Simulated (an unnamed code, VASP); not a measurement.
# HfTe2 (1T-HfTe2, 1 layer) in two plane-wave programs, part 2 of 2

One calculation is typed for both programs; each brings its own data sets. How far apart do they land? Of the first pair: The structure shown is the start of the unnamed-code relaxation below; VASP solves that cell, so the two are compared at the walk's first step.

VASP 6.6.1 and the unnamed code.

So far: The starting structure; the unnamed code: relaxation, PBE; VASP: single point, PBE, start cell, pair 1.

## (3) VASP: single point, PBE, start cell, pair 1 (continued)

Level of this step: PBE; plane waves and PAW (Te, Hf_pv) (VASP).

Numbers of over 12 decimals in the logs are rounded to 6 here.

Parts of OUTCAR (step 3):

```text
ion  position               nearest neighbor table
   1  0.667  0.333  0.399-   3 2.97   3 2.97   3 2.97
   2  0.333  0.667  0.601-   3 2.97   3 2.97   3 2.97
   3  0.000  0.000  0.500-   1 2.97   2 2.97   1 2.97   2 2.97   1 2.97   2 2.97

  LATTYP: Found a hexagonal cell.
 ALAT       =     3.9700000000
 C/A-ratio  =     4.7337901763

 Subroutine GETGRP returns: Found 12 space group operations
 (whereof 12 operations were pure point group operations)

The static configuration has the point symmetry D_3d.

 Found     19 irreducible k-points:

   k-points           NKPTS =     19   k-points in BZ     NKDIM =     19   number of bands    NBANDS=     17

   dimension x,y,z NGX =    28 NGY =   28 NGZ =  126
   dimension x,y,z NGXF=    56 NGYF=   56 NGZF=  252

   ENCUT  =  400.0 eV  29.40 Ry    5.42 a.u.   6.47  6.47 30.65*2*pi/ulx,y,z

   NELECT =      22.0000    total number of electrons

 k-points in reciprocal lattice and weights: Automatic mesh
   0.00000000  0.00000000  0.00000000       0.007
   0.08333333  0.00000000  0.00000000       0.042
   0.16666667  0.00000000  0.00000000       0.042
   0.25000000  0.00000000  0.00000000       0.042
   0.33333333  0.00000000  0.00000000       0.042
   0.41666667  0.00000000  0.00000000       0.042
   0.50000000  0.00000000  0.00000000       0.021
   0.08333333  0.08333333  0.00000000       0.042
   0.16666667  0.08333333  0.00000000       0.083
[...]
0.33333333  0.25000000  0.00000000       0.083
   0.33333333  0.33333333  0.00000000       0.014

 dipolmoment           0.000000      0.000000     -0.000000 electrons x Angstroem

 average (electrostatic) potential at core
       1 -95.1187       2 -95.1187       3 -44.8018

 E-fermi :  -1.0947

 k-point     1 :       0.0000    0.0000    0.0000
  band No.  band energies     occupation
    ...
      5     -12.0362      2.00000
      6      -5.5474      2.00000
      7      -2.7421      2.00000
      8      -2.7421      2.00000
      9      -2.7140      2.00000
     10      -0.6757      0.00046
     11      -0.6757      0.00046
     12      -0.3016      0.00000
     13      -0.0939      0.00000
     14      -0.0939      0.00000
    ...

 k-point     2 :       0.0833    0.0000    0.0000
  band No.  band energies     occupation
    ...
      6      -5.4638      2.00000
      7      -3.1839      2.00000
      8      -2.7280      2.00000
      9      -2.3942      2.00000
     10      -1.4364      1.99785
     11      -1.0081      0.30068
     12      -0.2711      0.00000
     13       0.1807      0.00000
     14       0.2270      0.00000
     15       2.2041      0.00000
    ...

 k-point     3 :       0.1667    0.0000    0.0000
  band No.  band energies     occupation
    ...
      7      -3.6663      2.00000
      8      -2.7093      2.00000
      9      -2.5842      2.00000
     10      -2.2576      2.00000
     11      -1.4502      1.99837
     12      -0.4398      0.00000
     13       0.4652      0.00000
     14       0.6290      0.00000
     15       1.8347      0.00000
     16       2.4898      0.00000
    ...

  Total       -1.7556787     -1.7556788     -3.8787938     -0.0000000     -0.0000000      0.0000000
  in kB      -10.9659041    -10.9659051    -24.2268027     -0.0000000     -0.0000000      0.0000000
  external PRESSURE =     -15.3862040 kB  Pullay stress =       0.0000000 kB

  energy-cutoff  :      400.00
  volume of cell :      256.51
      direct lattice vectors                 reciprocal lattice vectors
     3.970000000  0.000000000  0.000000000     0.251889169  0.145428273  0.000000000
    -1.985000000  3.438121000  0.000000000     0.000000000  0.290856546  0.000000000
     0.000000000  0.000000000 18.793147000     0.000000000  0.000000000  0.053210886

 POSITION                                       TOTAL-FORCE (eV/Angst)
 -----------------------------------------------------------------------------------
      1.98500      1.14604      7.50000         0.000000      0.000000      1.017083
     -0.00000      2.29208     11.29315        -0.000000     -0.000000     -1.017083
      0.00000      0.00000      9.39657        -0.000000      0.000000      0.000000
 -----------------------------------------------------------------------------------
    total drift:                               -0.000000      0.000000     -0.000000

  FREE ENERGIE OF THE ION-ELECTRON SYSTEM (eV)
  ---------------------------------------------------
  free  energy   TOTEN  =       -18.5392628885 eV

  energy  without entropy=      -18.5322901837  energy(sigma->0) =      -18.53577654

 vacuum level on the upper side and lower side of the slab         3.597         3.597

 total charge
# of ion       s       p       d       tot
------------------------------------------
    1        1.377   2.001   0.027   3.404
    2        1.377   2.001   0.027   3.404
    3        0.290   6.344   1.360   7.995
--------------------------------------------------
tot          3.044  10.346   1.413  14.803

[... 3 further parts left out ...]
```

## (4) Differences

Known differences besides the potentials themselves: the data sets hold 58 valence electrons in the unnamed code (on its default PAW (the set named soft_2) files) and 22 in VASP; the cutoff is 420 eV in the unnamed code and 400 eV in VASP. Total energies have different zeros and are not compared.

Forces (eV/Å; atoms numbered as in POSCAR):

```
atom       unnamed x, y, z          VASP x, y, z
 Te1   0.000, 0.000, 0.993   0.000, 0.000, 1.017
 Te2  0.000, 0.000, -0.993  0.000, 0.000, -1.017
 Hf3   0.000, 0.000, 0.000   0.000, 0.000, 0.000
```

The forces differ by 11 meV/Å r.m.s., which is 2.4 % of the r.m.s. force of 0.479 eV/Å (both taken over all components). Where the cell holds vacuum, a pressure given here is an average over it and none of the material.

## (5) the unnamed code: relaxation, PBE

This run makes the geometry at which the two programs are then compared.

The structure compared here is the end of the unnamed-code relaxation.

This is the run of step 2 again, met here at its other cell.

## (6) VASP: single point, PBE, cell relaxed in part, pair 2

The same cell, functional, mesh and smearing now go to VASP, with its own data sets.

Contents of INCAR:

```
SYSTEM = HfTe2
PREC = Accurate
ENCUT = 500
EDIFF = 1E-06
NELM = 120
ISMEAR = -1
SIGMA = 0.05
LREAL = .FALSE.
ALGO = Normal
GGA = PE
NBANDS = 17
LASPH = .TRUE.
LORBIT = 11
LWAVE = .FALSE.
LCHARG = .FALSE.
ISIF = 2
LDIPOL = .TRUE.
IDIPOL = 3
DIPOL = 0.5 0.5 0.5
LVHAR = .TRUE.
GGA_COMPAT = .FALSE.
NELMDL = -8
```

Contents of POSCAR:

```
HfTe2
1.0
    3.9796896570      0.0000000000      0.0000000000
   -1.9898448285      3.4465123422      0.0000000000
    0.0000000000      0.0000000000     18.7931473299
Te Hf
2 1
Direct
    0.6666666667      0.3333333333      0.4057983488
    0.3333333333      0.6666666667      0.5942016512
    0.0000000000      0.0000000000      0.5000000000
```

Contents of KPOINTS:

```
Automatic mesh
0
Gamma
12 12 1
0 0 0
```

Potentials, in the order of the species: Te and Hf_pv (PBE family, release 64).

Run with:

```bash
mpirun -np 1 vasp_std
```

Log:

```text
[... set-up lines as in an earlier step ...]
 entering main loop
       N       E                     dE             d eps       ncg     rms          rms(c)
DAV:   1     0.828481433962E+02    0.82848E+02   -0.92181E+03   806   0.928E+02
DAV:   2    -0.125087875512E+02   -0.95357E+02   -0.93060E+02   854   0.157E+02
DAV:   3    -0.195299905763E+02   -0.70212E+01   -0.69996E+01   962   0.410E+01
DAV:   4    -0.197182071339E+02   -0.18822E+00   -0.18809E+00  1028   0.705E+00
[...]
DAV:  23    -0.186701507526E+02   -0.10436E-04   -0.75691E-07   641   0.223E-03    0.125E-03
DAV:  24    -0.186701533784E+02   -0.26257E-05   -0.17474E-07   668   0.995E-04    0.158E-03
DAV:  25    -0.186701539803E+02   -0.60187E-06   -0.28876E-08   594   0.448E-04
   1 F= -.18670154E+02 E0= -.18666597E+02  d E =-.711488E-02
```

From OUTCAR (step 6):

```text
  Total       -0.1052089     -0.1052089     -0.1086364     -0.0000000      0.0000000      0.0000000
  in kB       -0.6539351     -0.6539351     -0.6752388     -0.0000000      0.0000000      0.0000000
  external PRESSURE =      -0.6610363 kB  Pullay stress =       0.0000000 kB

 POSITION                                       TOTAL-FORCE (eV/Angst)
 -----------------------------------------------------------------------------------
      1.98984      1.14884      7.62623        -0.000000     -0.000000      0.028450
     -0.00000      2.29767     11.16692         0.000000      0.000000     -0.028450
      0.00000      0.00000      9.39657         0.000000      0.000000      0.000000
 -----------------------------------------------------------------------------------
    total drift:                                0.000000     -0.000000     -0.000000

  FREE ENERGIE OF THE ION-ELECTRON SYSTEM (eV)
  ---------------------------------------------------
  free  energy   TOTEN  =       -18.6701539803 eV

  energy  without entropy=      -18.6630391041  energy(sigma->0) =      -18.66659654

[... 1 part as in an earlier step ...]

[... 2 further parts left out ...]
[key lines of the parts left out:]
E-fermi :  -1.1643
```

## (7) Comparison

What differs besides the data sets and the points named for the pairs above, as far as they apply: the data sets hold 58 valence electrons in the unnamed code (on its default PAW (the set named soft_2) files) and 22 in VASP; the cutoff is 420 eV in the unnamed code and 500 eV in VASP; the unnamed code's pressure holds a Pulay correction, VASP's none. Total energies have different zeros and are not compared.

The two programs side by side:

```
                                   quantity  unnamed  VASP  difference
                             pressure (GPa)    0.00  -0.07       +0.06
 work function, lower of the two faces (eV)    4.75   4.75       -0.01
work function, higher of the two faces (eV)    4.75   4.75       -0.01
```

The largest component of a force difference here is 25 meV/Å. Where the cell holds vacuum, a pressure given here is an average over it and none of the material.

## (8) Outcome

| Property | Result |
| --- | --- |
| r.m.s. force difference (single point, PBE, start cell, pair 1) | 2.4 % of the r.m.s. force |
| difference in work function, lower of the two faces (single point, PBE, cell relaxed in part, pair 2) | -0.0065 eV |
| r.m.s. force difference (single point, PBE, cell relaxed in part, pair 2) | 12 meV/Å |

In words: The r.m.s. force difference is 12 meV/Å (single point, PBE, cell relaxed in part, pair 2), at about the 12 meV/Å picked in this series as the mark of a large difference. The data sets hold unlike numbers of valence electrons (58 in the unnamed code and 22 in VASP), so part of the differences may come from the potentials. How closely two codes agree says nothing of how well the functional describes the real material.

[Lines on the potential files, build, host, timing and source positions are cut from VASP's logs without a mark.]

[Logs are printed without paths, hosts, clocks, repeated set-up lines and the standing remarks that a program may print on its own settings, such as how far it seeks lower states.]

[Hosts, paths, dates, database ids (printed as entryN), source tags and the programs' standing remarks are cut or masked in the printed files.]

[VASP runs that did not converge can be left out without a line of their own.]
